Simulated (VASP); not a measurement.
Input:

```
InSc3N
1.0
    4.46446     0.00000     0.00000
    0.00000     4.46446     0.00000
    0.00000     0.00000     4.46446
Sc In N
3 1 1
Direct
  0.50000   0.50000   0.00000
  0.00000   0.50000   0.50000
  0.50000   0.00000   0.50000
  0.00000   0.00000   0.00000
  0.50000   0.50000   0.50000
```

Calculation: PBE GGA with D4 dispersion, VASP's PBE PAW potentials (set 64) (plane waves; VASP). Run with 520 eV cut-off, 6×6×6 Γ-centred mesh, first-order Methfessel-Paxton smearing of 0.10 eV, potentials Sc_sv In_d N.

Question: Give the stress tensor in GPa (positive for a compressed cell).

Answer: 
```
-2.41   0.00   0.00
 0.00  -2.41   0.00
 0.00   0.00  -2.41
```
The pressure is its mean diagonal, -2.41 GPa.

The structure comes from a computed database's Sc3InN entry (Pm-3m); how it stands against other phases isn't given here. The cell was not relaxed at this level. The run is one of a series of settings (IVDW = 13 against the base run), some of them coarse on purpose. The electron count is odd and the run is not spin-polarised, which forces a metal.
